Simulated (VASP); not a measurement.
# CH₃Br: screened Coulomb integrals of an active space by constrained RPA, by functional

CH₃Br, molecule in box, 5 atoms in the cell.

| Functional | Screened Coulomb integral, mean over all pairs of target states (eV) | Bare Coulomb integral, mean over all pairs (eV) | Time (s) |
|---|---|---|---|
| PBE | 7.33 | 9.18 | 148 |
| LDA | 7.45 | 9.37 | 134 |
| r2SCAN | 7.68 | 9.51 | 498 |

Limits: bands 6 and 7 have equal energies, and equal levels are mixed arbitrarily, so single integrals with them aren't fixed.

## Input of the first row

INCAR.step1:
```
SYSTEM = H3CBr
ENCUT = 420 ; PREC = Accurate
ISMEAR = -1 ; SIGMA = 0.02
LASPH = .TRUE. ; EDIFF = 1E-7
GGA = PE ; ALGO = Normal
NELM = 150 ; LWAVE = .TRUE.
LCHARG = .FALSE.
```

INCAR.step2, as INCAR.step1 but for:
```
- NELM = 150
+ NELM = 40
+ NELMIN = 12
+ NBANDS = 402
+ LOPTICS = .TRUE.
```

INCAR.step3:
```
SYSTEM = H3CBr
ENCUT = 420 ; PREC = Accurate
ISMEAR = -1 ; SIGMA = 0.02
LASPH = .TRUE. ; GGA = PE
ALGO = CRPA ; NBANDS = 408
ENCUTGW = 80 ; PRECFOCK = Fast
LOCALIZED_BASIS = BLOCH ; LWAVE = .FALSE.
LCHARG = .FALSE. ; NCRPA_BANDS = 6 7 8
NTARGET_STATES = 6 7 8
```

KPOINTS:
```
k-points
0
Gamma
  1 1 1
```

POSCAR:
```
H3CBr
1.0
   10.9100000000      0.0000000000      0.0000000000
    0.0000000000     11.1400000000      0.0000000000
    0.0000000000      0.0000000000     10.8100000000
C Br H
1 1 3
Direct
    0.4858524300      0.5196543900      0.5014801100
    0.5873556400      0.4040350100      0.4162257200
    0.5429376700      0.5959649900      0.5258001800
    0.4491888100      0.4767728900      0.5837742800
    0.4126443600      0.5463689400      0.4392321900
```

Commands (each step's output is kept before the next begins):
```
cat potpaw_PBE.64/C_GW/POTCAR potpaw_PBE.64/Br_GW/POTCAR potpaw_PBE.64/H_GW/POTCAR > POTCAR
cp INCAR.step1 INCAR
mpirun -np 8 vasp_std > vasp.out
cp INCAR.step2 INCAR
mpirun -np 8 vasp_std > vasp.out
cp INCAR.step3 INCAR
mpirun -np 8 vasp_std > vasp.out
```

Changes of the last row against the first:
```
(all steps)
- GGA = PE
+ METAGGA = R2SCAN
+ LMIXTAU = True
```

VASP 6.6.1 took 148 s on 8 cores (Intel Xeon Platinum 8124M @ 3.00GHz (Skylake/Cascade Lake)), a shared host.
